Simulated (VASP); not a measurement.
All values below come from optB88-vdW, VASP's PBE PAW potentials (set 64) (plane waves; VASP).

The input files of a VASP run:

### KPOINTS
```
Automatic mesh
0
Gamma
6 6 3
0 0 0
```

File POSCAR:
```
Mg3Sb2
1
    2.2680924610    -3.9284515382     0.0000000000
    2.2680924610     3.9284515382     0.0000000000
    0.0000000000     0.0000000000     7.1982026329
Mg Sb
3 2
Direct
  0.0000000000   0.0000000000   0.0000000000
  0.3333330000   0.6666670000   0.6325152911
  0.6666670000   0.3333330000   0.3674847089
  0.3333330000   0.6666670000   0.2270917473
  0.6666670000   0.3333330000   0.7729082527
```

**INCAR**
```
! general
SYSTEM   = Mg3Sb2
PREC     = Accurate
ENCUT    = 520
LREAL    = .FALSE.   ! projection in real space or not
LASPH    = .TRUE.   ! aspherical one-centre terms

! electronic loop
EDIFF    = 1E-7
NELM     = 100   ! most electronic steps
ALGO     = Normal   ! blocked Davidson
LMAXMIX  = 4

! smearing
ISMEAR   = 0
SIGMA    = 0.05

! functional
GGA      = BO
LUSE_VDW = .TRUE.
AGGAC    = 0.0
PARAM1   = 0.1833333333
PARAM2   = 0.22

! ions
IBRION   = 2   ! conjugate gradients
NSW      = 30
ISIF     = 4   ! ions and shape, fixed volume
EDIFFG   = -0.01   ! ionic stop

! output
LWAVE    = .FALSE.
LCHARG   = .FALSE.
```

POTCAR, in this order: Mg Sb (PBE.64 set). Program: vasp_std.

Output of the run:

**OUTCAR**
```
 ion  position               nearest neighbor table
   1  0.000  0.000  0.000-   4 3.09   5 3.09   5 3.09   4 3.09   5 3.09   4 3.09
   2  0.333  0.667  0.633-   5 2.81   5 2.81   5 2.81   4 2.92   3 3.24   3 3.24   3 3.24
   3  0.667  0.333  0.367-   4 2.81   4 2.81   4 2.81   5 2.92   2 3.24   2 3.24   2 3.24
   4  0.333  0.667  0.227-   3 2.81   3 2.81   3 2.81   2 2.92   1 3.09   1 3.09   1 3.09
   5  0.667  0.333  0.773-   2 2.81   2 2.81   2 2.81   3 2.92   1 3.09   1 3.09   1 3.09
  LATTYP: Found a hexagonal cell.
 ALAT       =     4.5361850601
 C/A-ratio  =     1.5868406023
 Subroutine PRICEL returns:
 Original cell was already a primitive cell.
 Subroutine GETGRP returns: Found 12 space group operations
The static configuration has the point symmetry D_3d.
The dynamic configuration has the point symmetry D_3d.
 Subroutine INISYM returns: Found 12 space group operations
 Subroutine IBZKPT returns following result:
 Found     17 irreducible k-points:

 Following reciprocal coordinates:
            Coordinates               Weight
  0.000000  0.000000  0.000000      1.000000
  0.166667  0.000000  0.000000      6.000000
  0.333333  0.000000  0.000000      6.000000
  0.500000 -0.000000  0.000000      3.000000
  0.166667  0.166667  0.000000      6.000000
  0.333333  0.166667  0.000000     12.000000
  0.333333  0.333333  0.000000      2.000000
  0.000000  0.000000  0.333333      2.000000
  0.166667  0.000000  0.333333      6.000000
  0.000000  0.166667  0.333333      6.000000
  0.333333  0.000000  0.333333      6.000000
  0.000000  0.333333  0.333333      6.000000
  0.500000 -0.000000  0.333333      6.000000
  0.166667  0.166667  0.333333     12.000000
  0.333333  0.166667  0.333333     12.000000
 -0.166667  0.500000  0.333333     12.000000
  0.333333  0.333333  0.333333      4.000000
   k-points           NKPTS =     17   k-points in BZ     NKDIM =     17   number of bands    NBANDS=     12
   number of dos      NEDOS =    301   number of ions     NIONS =      5
   total plane-waves  NPLWV =  69984
...
```

OSZICAR:
```
       N       E                     dE             d eps       ncg     rms          rms(c)
DAV:   1     0.586649796867E+02    0.58665E+02   -0.52608E+03   408   0.101E+03
DAV:   2    -0.269230441407E+01   -0.61357E+02   -0.57573E+02   500   0.139E+02
DAV:   3    -0.678019282725E+01   -0.40879E+01   -0.39443E+01   528   0.381E+01
DAV:   4    -0.685427317534E+01   -0.74080E-01   -0.73997E-01   492   0.551E+00
DAV:   5    -0.685539881791E+01   -0.11256E-02   -0.11252E-02   520   0.841E-01    0.429E+00
DAV:   6    -0.628830925692E+01    0.56709E+00   -0.90664E-01   448   0.456E+00    0.261E+00
DAV:   7    -0.620298364264E+01    0.85326E-01   -0.56040E-01   492   0.378E+00    0.112E+00
DAV:   8    -0.620902398961E+01   -0.60403E-02   -0.24173E-02   444   0.118E+00    0.747E-02
DAV:   9    -0.620897862246E+01    0.45367E-04   -0.58483E-04   492   0.188E-01    0.310E-02
DAV:  10    -0.620904976436E+01   -0.71142E-04   -0.11028E-04   464   0.850E-02    0.144E-02
DAV:  11    -0.620905972519E+01   -0.99608E-05   -0.15861E-05   468   0.311E-02    0.454E-03
DAV:  12    -0.620906025905E+01   -0.53386E-06   -0.26205E-06   488   0.101E-02    0.167E-03
DAV:  13    -0.620906028013E+01   -0.21085E-07   -0.33078E-07   452   0.396E-03
   1 F= -.62090603E+01 E0= -.62090602E+01  d E =-.620906E+01
       N       E                     dE             d eps       ncg     rms          rms(c)
DAV:   1    -0.620959674316E+01   -0.53648E-03   -0.88105E-03   440   0.620E-01    0.163E-02
DAV:   2    -0.620961642857E+01   -0.19685E-04   -0.42144E-04   476   0.133E-01    0.739E-03
DAV:   3    -0.620961223663E+01    0.41919E-05   -0.17847E-05   496   0.294E-02    0.279E-03
DAV:   4    -0.620961233846E+01   -0.10183E-06   -0.33299E-06   476   0.117E-02    0.145E-03
DAV:   5    -0.620961220697E+01    0.13149E-06   -0.26504E-07   412   0.346E-03    0.320E-04
DAV:   6    -0.620961220750E+01   -0.53478E-09   -0.31067E-08   240   0.135E-03
   2 F= -.62096122E+01 E0= -.62096122E+01  d E =-.551927E-03
       N       E                     dE             d eps       ncg     rms          rms(c)
DAV:   1    -0.621004674022E+01   -0.43453E-03   -0.34856E-02   432   0.123E+00    0.323E-02
DAV:   2    -0.621012588634E+01   -0.79146E-04   -0.16704E-03   464   0.264E-01    0.147E-02
DAV:   3    -0.621011015424E+01    0.15732E-04   -0.70226E-05   496   0.584E-02    0.559E-03
DAV:   4    -0.621011076956E+01   -0.61532E-06   -0.13081E-05   460   0.232E-02    0.291E-03
DAV:   5    -0.621011051557E+01    0.25399E-06   -0.11179E-06   500   0.690E-03    0.684E-04
DAV:   6    -0.621011052597E+01   -0.10400E-07   -0.80235E-08   240   0.198E-03
   3 F= -.62101105E+01 E0= -.62101105E+01  d E =-.105025E-02
       N       E                     dE             d eps       ncg     rms          rms(c)
DAV:   1    -0.621011602539E+01   -0.55098E-05   -0.50669E-04   432   0.149E-01    0.396E-03
DAV:   2    -0.621011704839E+01   -0.10230E-05   -0.24410E-05   468   0.320E-02    0.177E-03
DAV:   3    -0.621011673876E+01    0.30962E-06   -0.10402E-06   496   0.712E-03    0.662E-04
DAV:   4    -0.621011672446E+01    0.14302E-07   -0.18929E-07   360   0.282E-03
   4 F= -.62101167E+01 E0= -.62101167E+01  d E =-.105644E-02
       N       E                     dE             d eps       ncg     rms          rms(c)
DAV:   1    -0.621020711097E+01   -0.90372E-04   -0.12262E-03   444   0.207E-01    0.149E-02
DAV:   2    -0.621019788621E+01    0.92248E-05   -0.35344E-05   484   0.417E-02    0.851E-03
DAV:   3    -0.621019255704E+01    0.53292E-05   -0.13005E-05   484   0.192E-02    0.134E-03
DAV:   4    -0.621019257807E+01   -0.21031E-07   -0.10354E-06   468   0.645E-03    0.596E-04
DAV:   5    -0.621019258841E+01   -0.10346E-07   -0.47840E-08   272   0.154E-03
   5 F= -.62101926E+01 E0= -.62101925E+01  d E =-.758640E-04
       N       E                     dE             d eps       ncg     rms          rms(c)
DAV:   1    -0.621020982458E+01   -0.17247E-04   -0.43271E-04   436   0.123E-01    0.887E-03
DAV:   2    -0.621020654532E+01    0.32793E-05   -0.12409E-05   484   0.247E-02    0.505E-03
DAV:   3    -0.621020463695E+01    0.19084E-05   -0.45900E-06   480   0.114E-02    0.790E-04
DAV:   4    -0.621020464547E+01   -0.85114E-08   -0.36170E-07   404   0.383E-03
   6 F= -.62102046E+01 E0= -.62102046E+01  d E =-.879210E-04
```

File OUTCAR:
```
------------------------ aborting loop because EDIFF is reached ----------------------------------------
  FORCE on cell =-STRESS in cart. coord.  units (eV):
  Direction    XX          YY          ZZ          XY          YZ          ZX
  --------------------------------------------------------------------------------------
  Total        1.0950185      1.0950186      1.1329188      0.0000000     -0.0000000      0.0000000
  in kB       13.6771569     13.6771582     14.1505443      0.0000000     -0.0000000      0.0000000
  external PRESSURE =      13.8349532 kB  Pullay stress =       0.0000000 kB
  volume of cell :      128.27
      direct lattice vectors                 reciprocal lattice vectors
     2.268115916 -3.928492185  0.000000000     0.220447287 -0.127275295  0.000000000
     2.268115916  3.928492185 -0.000000000     0.220447287  0.127275295 -0.000000000
     0.000000000  0.000000000  7.198053719     0.000000000  0.000000000  0.138926443
 POSITION                                       TOTAL-FORCE (eV/Angst)
 -----------------------------------------------------------------------------------
      0.00000      0.00000     -0.00000        -0.000000     -0.000000      0.000000
      2.26812      1.30950      4.54682         0.000000     -0.000000     -0.006824
      2.26812     -1.30950      2.65123         0.000000      0.000000      0.006824
      2.26812      1.30950      1.62176         0.000000      0.000000      0.003216
      2.26812     -1.30950      5.57630        -0.000000     -0.000000     -0.003216
 -----------------------------------------------------------------------------------
    total drift:                               -0.000000     -0.000000      0.000000
  FREE ENERGIE OF THE ION-ELECTRON SYSTEM (eV)
  ---------------------------------------------------
  free  energy   TOTEN  =        -6.2102046455 eV

  energy  without entropy=       -6.2102045386  energy(sigma->0) =       -6.21020459

 reached required accuracy - stopping structural energy minimisation
```
(Selected blocks of OUTCAR.)

File CONTCAR:
```
Mg3Sb2
   1.00000000000000
     2.2681159159647177   -3.9284921845034870    0.0000000000000000
     2.2681159159647177    3.9284921845034870   -0.0000000000000000
     0.0000000000000000    0.0000000000000000    7.1980537193619494
  Mg              Sb
     3     2
Direct
     0.0000000000000000    0.0000000000000000    0.0000000000000000
     0.3333330000000032    0.6666669999999968    0.6316738453648231
     0.6666669999999968    0.3333330000000032    0.3683261546351769
     0.3333330000000032    0.6666669999999968    0.2253048282781971
     0.6666669999999968    0.3333330000000032    0.7746951717218031
```

The compound is Mg3Sb2 in the a-la2o3 structure. This cell is one point of a volume scan, at 0.97 of the reference volume. Symmetry was kept, so distortions that lower it aren't found.
